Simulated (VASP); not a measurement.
Given:

```
CELL_PARAMETERS angstrom
      0.00000     3.06118     3.06118
      3.06118     0.00000     3.06118
      3.06118     3.06118     0.00000
ATOMIC_POSITIONS crystal
  Mg 0.25000 0.25000 0.25000
  Mg 0.75000 0.75000 0.75000
  Si 0.00000 0.00000 0.00000
```

Calculation: LDA (Ceperley-Alder, Perdew-Zunger), VASP's LDA PAW potentials (set 64) (plane waves; VASP). Numerical set-up: 520 eV cut-off, 7×7×7 Γ-centred mesh, Gaussian smearing of 0.050 eV, potentials Mg Si.

Give the stress tensor in GPa (positive for a compressed cell).

```
4.23  0.00  0.00
0.00  4.23  0.00
0.00  0.00  4.23
```
The pressure is its mean diagonal, 4.23 GPa.

The compound is Mg2Si in the antifluorite structure. This cell is one point of a volume scan, at 0.94 of the reference volume.
